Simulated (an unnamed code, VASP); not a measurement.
# Sc (Sc strained to the junction's net): VASP beside the unnamed code

One calculation is typed for both programs; each brings its own data sets. How far apart do they land? The structure shown is the end of the unnamed-code relaxation below.

Main program and level: unnamed code; plane waves, with VASP 6.6.1 beside it; PBE with D3(BJ).

## (1) The starting structure

Symmetry: P6_3/mmc, No. 194, hexagonal system. The conventional cell has a = 3.300 Å, b = 3.300 Å, c = 5.065 Å, α = 90.00°, β = 90.00°, γ = 120.00°. Nearest to Sc lie 12 Sc at 3.17 to 3.30 Å.

## (2) the unnamed code: relaxation, PBE with D3(BJ)

The unnamed code runs on its default PAW (the set named soft_2) files.

This run makes the geometry at which the two programs are then compared.

Input file input.yaml:

```yaml
crystal:
  lattice:
    - [3.3, 0.0, 0.0]
    - [-1.65, 2.8578838325, 0.0]
    - [0.0, 0.0, 5.1817590361]
  atoms:
    - { symbol: Sc, position: [0.0, 0.0, 0.0] }
    - { symbol: Sc, position: [0.3333333333, 0.6666666667, 0.5] }
kpoints:
  mp_grid: { grid: [12, 12, 6] }
scf:
  occupations: { method: fermi_dirac, width: 0.1 }
  max_iter: 150
hamiltonian:
  xc: pbe
  dispersion: d3bj
relax:
  f_tol: 0.01
  max_steps: 40
  cell: { fix: [a, b, angles] }
```

Started as:

```
$ dft run input.yaml --threads 4 --pin off --max-ram 10240MiB --backend cpu --events-out ev --progress --plain --runs-dir out
```

Numbers of over 12 decimals in the logs are rounded to 6 here.

The program printed:

```text
Engine: dft, aarch64-unknown-linux-gnu
Pseudopotentials: kind: paw
Pseudopotential: Sc, paw, valence charge 11, recommended cutoff 420 eV (normal), Sc.paw
Functional definition: PBE
  parameter kappa = 0.804
  parameter beta = 0.066725
  exchange = pbe_x(kappa = kappa, mu = beta*pi^2/3)
  correlation = pbe_c(beta = beta)
Crystal: 2 atoms, lattice volume = 48.869 Å³
Basis set: ecut = 420 eV, 965 PW (Γ), exchange–correlation on 48×48×72 points (8 copies of the dense FFT grid, shifted against one another)
Bands: 15, of which v1, the nominal top of the filled ones, is band 11 counted from 1 (10 counted from 0)
Symmetry: 24 space group operations
Space group: P63/mmc (ITA 194), of the structure as read, at distance tolerance 3.7e-5 Å
k-points: 76 of 864
Non-local potential: Sc, projectors of the file, l = 0: 3, l = 1: 2, l = 2: 3, l = 3: 1
PAW form: soft (Blöchl's): semilocal exchange-correlation on the pseudo side does not see the compensation charge
PAW one-centre angular grid: Sc, 590 points (default); XC on 64 Gauss nodes
Initial density: superposition of atomic densities (neutral atoms: chi_scale 0, normalization atom), corrected by the library's trained network
Initial wavefunctions: pseudopotential atomic-orbital guess
Functional: x = pbe(κ = 0.804, μ = 0.219515), c = pbe(β = 0.066725)
SCF iter   1: F=—  HF=-4272.466058 eV  |F-HF|=—  |Δ(HF+E_count)|=         —  Δρ=1.88e-3  dr2=1.65e-3  ethr=1.77e-3  ⟨swp⟩=3.1  Hψ=4672  notcnv=0
preconditioner: auto → none  [metal: Δε(μ)=0.030 eV  Ē_g=2.505 eV  σ=0.100 eV  W_gap=0.07  n_scr=8 (ndim 8)  ℏωp=13.0 eV  f_vac=0.000  D(μ)=3.88/eV (n_scr^D=36)  sad-step TF]
SCF iter   2: F=—  HF=-4272.465400 eV  |F-HF|=—  |Δ(HF+E_count)|=   6.58e-4  Δρ=1.18e-3  dr2=7.24e-4  ethr=7.51e-6  ⟨swp⟩=1.1  Hψ=1808  notcnv=0
SCF iter   3: F=—  HF=-4272.465447 eV  |F-HF|=—  |Δ(HF+E_count)|=   4.70e-5  Δρ=1.46e-4  dr2=9.28e-6  ethr=3.29e-6  ⟨swp⟩=2.0  Hψ=1359  notcnv=0
SCF iter   4: F=—  HF=-4272.465398 eV  |F-HF|=—  |Δ(HF+E_count)|=   4.93e-5  Δρ=2.95e-5  dr2=2.75e-7  ethr=4.22e-8  ⟨swp⟩=2.2  Hψ=1916  notcnv=0
iter 5 did not close the SCF: its close was put off for the readings that it lacked (scf_convergence_deferred on its scf_iter line)
SCF iter   5: F=-4272.465398 eV  HF=-4272.465398 eV  |F-HF|=4.83e-9  |Δ(HF+E_count)|=   3.27e-8  Δρ=5.73e-6  dr2=6.35e-9  ethr=1.25e-9  ⟨swp⟩=2.3  Hψ=1958  notcnv=0
SCF iter   6: F=-4272.465398 eV  HF=-4272.465398 eV  |F-HF|=2.64e-11  |Δ(HF+E_count)|=   5.79e-9  Δρ=9.04e-7  dr2=2.86e-10  ethr=2.89e-11  ⟨swp⟩=1.0  Hψ=3561  notcnv=0
SCF 1 converged in 6 iterations: F = -4272.465398 eV  dr2 = 2.86e-10
  greatest PAW one-centre occupation: 0.998 electrons in one spin orbital (limit 2), on the Sc atom at site 1 (counted from 0), in its partial waves of l = 0
relax step   1: F+E_penalty+E_count = -4272.46539757 eV  Δ(F+E_penalty+E_count) = +0.000e0 eV  max|allowed force component| = 7.401e-17 eV/Å  Δτ_max = 0.0000 Å  P = -1.987 GPa  Ω = 48.869 Å³  fix = [a, b, alpha, beta, gamma]  reactions: a -1.854, b -1.854 GPa  (6 SCF iters, dr2 threshold 1.00e-7 eV, accepted)
[...]
relax step   2: F+E_penalty+E_count = -4272.47339815 eV  Δ(F+E_penalty+E_count) = -8.001e-3 eV  max|allowed force component| = 8.789e-17 eV/Å  Δτ_max = 0.0000 Å  P = -0.890 GPa  Ω = 47.812 Å³  energy of the carried Pulay correction = +1.592e-4 eV  fix = [a, b, alpha, beta, gamma]  reactions: a -1.291, b -1.291 GPa  (6 SCF iters, dr2 threshold 2.00e-7 eV, accepted)
[...]
relax step   3: F+E_penalty+E_count = -4272.47341512 eV  Δ(F+E_penalty+E_count) = -1.698e-5 eV  max|allowed force component| = 4.626e-17 eV/Å  Δτ_max = 0.0000 Å  P = -0.844 GPa  Ω = 47.770 Å³  energy of the carried Pulay correction = +1.656e-4 eV  fix = [a, b, alpha, beta, gamma]  reactions: a -1.268, b -1.268 GPa  (7 SCF iters, dr2 threshold 1.83e-8 eV, accepted)
[...]
relax step   4: F+E_penalty+E_count = -4272.47325273 eV  Δ(F+E_penalty+E_count) = +1.624e-4 eV  max|allowed force component| = 5.089e-17 eV/Å  Δτ_max = 0.0000 Å  P = -0.844 GPa  Ω = 47.770 Å³  fix = [a, b, alpha, beta, gamma]  reactions: a -1.267, b -1.267 GPa  stress off target by 3.82e-3 GPa on what of the cell is left free  SCF on the basis re-selected at this cell (its energy is not comparable with the rows above)  (8 SCF iters)
basis re-selected at this cell: Δ(F+E_penalty+E_count) = +1.624e-4 eV, ΔP = +0.000 GPa vs the last step (what re-selecting the basis moved, of the pressure what is left beyond the Pulay correction that the steps carried, after the strain that the cell walked since its last selection, with what the two solves' SCF thresholds leave and, on support functions, any second-order correction that the steps lacked; it is no m [...]
SCF converged after 8 iterations
Free energy (F): -4272.473253 eV
Harris-Foulkes:  -4272.473253 eV  (|F-HF|=9.09e-13)
Internal energy: -4272.354237 eV  (E = F + TS)
E sigma→0 (E₀):  -4272.413745 eV
Entropy (-TS):   -0.119015 eV (-59.508 meV/atom)
Fermi energy:    9.611990 eV
--- Per-component energies (eV) ---
  E_band       = -328.226388
  E_kinetic    = 521.738703
  E_local      = -1661.696592  (includes V_loc(G=0)·N_el)
  E_nonlocal   = 166.791146
  E_hartree    = 567.642466
  E_xc         = -208.464660
  E_vxc        = -258.041221  (∫ρ·V_xc dr)
  E_paw        = -1911.118681  (= ΣΔE_a)
  E_vpaw       = -232.303376  (= ΣTr[D̂ρ^β])
  E_aug_tail   = 0.000021  (compensation charges beyond the density's cutoff)
  E_ewald      = -1746.444789
  E_disp       = -0.801851  (pairwise vdW)
  E_smearing   = -0.119015  (= −TS)
  E_closure    = 0.000000  (closes the sum)
  Σ components = -4272.473253   (vs F -4272.473253, Δ=0.00e0)
--- Forces (eV/Å), atoms counted from 1 ---
  atom   1  Sc     0.00000000    -0.00000000     0.00000000
  atom   2  Sc     0.00000000     0.00000000     0.00000000
  max |Σ_I F_I| component: 9.25e-18 eV/Å
--- Stress (GPa, compression-positive) ---
       -1.267443       0.000000       0.000000
        0.000000      -1.267443       0.000000
        0.000000       0.000000       0.003822
  P = ⅓ Tr σ = -0.8437 GPa (-8.437 kbar)
--- Relaxed structure (3 steps of the walk, 3 accepted, 1 SCFs on fresh bases) ---
  F+E_penalty+E_count = -4272.47325273 eV   max|allowed force component| = 5.089e-17 eV/Å   (the final SCF, on the basis selected at the relaxed cell)
  cell:  # Å, volume = 47.7702 Å³
    - [3.300000, 0, 0.0]
    - [-1.650000, 2.857884, 0.0]
    - [0.0, 0.0, 5.065222]
  atoms:
    - { symbol: Sc, position: [9.251858539620026e-18, -5.0885221963063406e-17, 0.0] }
    - { symbol: Sc, position: [0.333333, 0.666667, 0.5] }
```

It took 2.5 s on 4 threads of Arm Neoverse V2, shared host; peak memory 0.44 GiB.

The column dr2 measures how far the density is from self-consistency, as an energy; F and HF (Harris–Foulkes) agree once it is small.

## (3) VASP: single point, PBE with D3(BJ)

The same cell, functional, mesh and smearing now go to VASP, with its own data sets.

Lines of VASP's logs that name or quote its potential files are left out.

Input file INCAR:

```
SYSTEM = Sc
PREC = Accurate
ENCUT = 500
EDIFF = 1E-06
NELM = 120
ISMEAR = -1
SIGMA = 0.1
LREAL = .FALSE.
ALGO = Normal
GGA = PE
IVDW = 12
NBANDS = 17
LASPH = .TRUE.
LORBIT = 11
LWAVE = .FALSE.
LCHARG = .FALSE.
ISIF = 2
GGA_COMPAT = .FALSE.
```

Input file POSCAR:

```
Sc
1.0
    3.3000000000      0.0000000000      0.0000000000
   -1.6500000000      2.8578838325      0.0000000000
    0.0000000000      0.0000000000      5.0652216133
Sc
2
Direct
    0.0000000000      1.0000000000      0.0000000000
    0.3333333334      0.6666666666      0.5000000000
```

Input file KPOINTS:

```
Automatic mesh
0
Gamma
12 12 6
0 0 0
```

PAW data sets: Sc_sv (PBE family, release 64).

Started as:

```
$ mpirun -np 1 vasp_std
```

The program printed:

```text
[banner, memory and clock lines left out]
running    1 mpi-ranks, on    1 nodes
 distrk:  each k-point on    1 cores,    1 groups
 distr:  one band on    1 cores,    1 groups

 POSCAR found type information on POSCAR Sc
 POSCAR found :  1 types and       2 ions
 LDA part: xc-table for (Slater+PW92), standard interpolation
 POSCAR, INCAR and KPOINTS ok, starting setup
 FFT: planning ... GRIDC
 FFT: planning ... GRID_SOFT
 FFT: planning ... GRID
 WAVECAR not read
 entering main loop
       N       E                     dE             d eps       ncg     rms          rms(c)
DAV:   1     0.285106450613E+03    0.28511E+03   -0.10221E+04  2592   0.132E+03
DAV:   2     0.413737370624E+00   -0.28469E+03   -0.28088E+03  3048   0.567E+02
DAV:   3    -0.136573670896E+02   -0.14071E+02   -0.13353E+02  4194   0.138E+02
DAV:   4    -0.138737515864E+02   -0.21638E+00   -0.21546E+00  3758   0.171E+01
DAV:   5    -0.138766707379E+02   -0.29192E-02   -0.29184E-02  4377   0.204E+00    0.781E+00
DAV:   6    -0.127136112575E+02    0.11631E+01   -0.26750E+00  3348   0.192E+01    0.236E+00
DAV:   7    -0.125613962308E+02    0.15222E+00   -0.67570E-01  3423   0.881E+00    0.846E-01
DAV:   8    -0.125516722997E+02    0.97239E-02   -0.26126E-02  3625   0.215E+00    0.233E-01
DAV:   9    -0.125504106776E+02    0.12616E-02   -0.69093E-03  3545   0.926E-01    0.200E-02
DAV:  10    -0.125504241227E+02   -0.13445E-04   -0.11165E-04  4299   0.148E-01    0.800E-03
DAV:  11    -0.125504185278E+02    0.55949E-05   -0.31060E-06  3032   0.231E-02    0.197E-03
DAV:  12    -0.125504207119E+02   -0.21840E-05   -0.41488E-07  2204   0.106E-02    0.983E-04
DAV:  13    -0.125504204599E+02    0.25201E-06   -0.92087E-08  1952   0.565E-03
   1 F= -.13352017E+02 E0= -.13292590E+02  d E =-.118854E+00
```

Parts of OUTCAR (step 3):

```text
ion  position               nearest neighbor table
   1  0.000  0.000  0.000-   2 3.17   2 3.17   2 3.17   2 3.17   2 3.17   2 3.17
   2  0.333  0.667  0.500-   1 3.17   1 3.17   1 3.17   1 3.17   1 3.17   1 3.17

  LATTYP: Found a hexagonal cell.
 ALAT       =     3.3000000000
 C/A-ratio  =     1.5349156404

 Subroutine GETGRP returns: Found 24 space group operations
 (whereof 12 operations were pure point group operations)

The static configuration has the point symmetry D_3h.
 The point group associated with its full space group is D_6h.

 Found     76 irreducible k-points:

   k-points           NKPTS =     76   k-points in BZ     NKDIM =     76   number of bands    NBANDS=     17

   dimension x,y,z NGX =    24 NGY =   24 NGZ =   40
   dimension x,y,z NGXF=    48 NGYF=   48 NGZF=   80

   ENCUT  =  500.0 eV  36.75 Ry    6.06 a.u.   6.02  6.02  9.24*2*pi/ulx,y,z

   NELECT =      22.0000    total number of electrons

 k-points in reciprocal lattice and weights: Automatic mesh
   0.00000000  0.00000000  0.00000000       0.001
   0.08333333  0.00000000  0.00000000       0.007
   0.16666667  0.00000000  0.00000000       0.007
   0.25000000  0.00000000  0.00000000       0.007
   0.33333333  0.00000000  0.00000000       0.007
   0.41666667  0.00000000  0.00000000       0.007
   0.50000000  0.00000000  0.00000000       0.003
   0.08333333  0.08333333  0.00000000       0.007
   0.16666667  0.08333333  0.00000000       0.014
[...]
0.33333333  0.25000000  0.50000000       0.014
   0.33333333  0.33333333  0.50000000       0.002

 average (electrostatic) potential at core
       1 -46.9674       2 -46.9674

 E-fermi :   3.8588

 k-point     1 :       0.0000    0.0000    0.0000
  band No.  band energies     occupation
    ...
      6     -23.8722      2.00000
      7     -23.8722      2.00000
      8     -23.8407      2.00000
      9      -1.3194      2.00000
     10       2.2111      2.00000
     11       4.6592      0.00067
     12       5.4820      0.00000
     13       5.4820      0.00000
     14       5.8455      0.00000
     15       5.9751      0.00000
    ...

 k-point     2 :       0.0833    0.0000    0.0000
  band No.  band energies     occupation
    ...
      6     -23.8915      2.00000
      7     -23.8743      2.00000
      8     -23.8458      2.00000
      9      -1.1657      2.00000
     10       2.3355      2.00000
     11       4.5028      0.00319
     12       5.2177      0.00000
     13       5.5947      0.00000
     14       5.8764      0.00000
     15       6.0343      0.00000
    ...

 k-point     3 :       0.1667    0.0000    0.0000
  band No.  band energies     occupation
    ...
      6     -23.9433      2.00000
      7     -23.8806      2.00000
      8     -23.8610      2.00000
      9      -0.7197      2.00000
     10       2.6656      1.99999
     11       4.1458      0.10734
     12       4.7546      0.00026
     13       5.6485      0.00000
     14       5.8529      0.00000
     15       5.8637      0.00000
    ...

 Edisp (eV)   -0.80160

  Total      -0.37137    -0.37137     0.00897     0.00000     0.00000     0.00000
  in kB     -12.45564   -12.45564     0.30091     0.00000     0.00000     0.00000
  external pressure =       -8.20 kB  Pullay stress =        0.00 kB

  energy-cutoff  :      500.00
  volume of cell :       47.77
      direct lattice vectors                 reciprocal lattice vectors
     3.300000000  0.000000000  0.000000000     0.303030303  0.174954627  0.000000000
    -1.650000000  2.857883833  0.000000000     0.000000000  0.349909254  0.000000000
     0.000000000  0.000000000  5.065221613     0.000000000  0.000000000  0.197424728

 POSITION                                       TOTAL-FORCE (eV/Angst)
 -----------------------------------------------------------------------------------
      0.00000      0.00000      0.00000         0.000000     -0.000000      0.000000
      0.00000      1.90526      2.53261        -0.000000      0.000000      0.000000
 -----------------------------------------------------------------------------------
    total drift:                               -0.000000      0.000000      0.000000

  FREE ENERGIE OF THE ION-ELECTRON SYSTEM (eV)
  ---------------------------------------------------
  free  energy   TOTEN  =       -13.3520173143 eV

  energy  without entropy=      -13.2331636469  energy(sigma->0) =      -13.29259048

 total charge
# of ion       s       p       d       tot
------------------------------------------
    1        2.280   6.108   1.024   9.412
    2        2.280   6.108   1.024   9.412
--------------------------------------------------
tot          4.560  12.215   2.049  18.824

[... 3 further parts left out ...]
```

Dispersion corrections of this kind ignore metallic screening and tend to overbind metals.

## (4) Side by side

Known differences besides the potentials themselves: the cutoff is 420 eV in the unnamed code and 500 eV in VASP; the unnamed code's pressure holds a Pulay correction, VASP's none. Total energies have different zeros and are not compared.

Compared:

| quantity | unnamed code | VASP | difference |
| --- | --- | --- | --- |
| pressure (GPa) | -0.84 | -0.82 | -0.02 |

## (5) What came out

```
difference in pressure (single point, PBE with D3(BJ)) : -0.023 GPa
```

In words: The difference in pressure is -0.023 GPa (single point, PBE with D3(BJ)), within the 1 GPa picked in this series as the mark of a large difference. How closely two codes agree says nothing of how well the functional describes the real material.

[Lines on the potential files, build, host, timing and source positions are cut from VASP's logs without a mark.]

[Logs are printed without paths, hosts, clocks, repeated set-up lines and the standing remarks that a program may print on its own settings, such as how far it seeks lower states.]

[Hosts, paths, dates, database ids (printed as entryN), source tags and the programs' standing remarks are cut or masked in the printed files.]

[VASP runs that did not converge can be left out without a line of their own.]
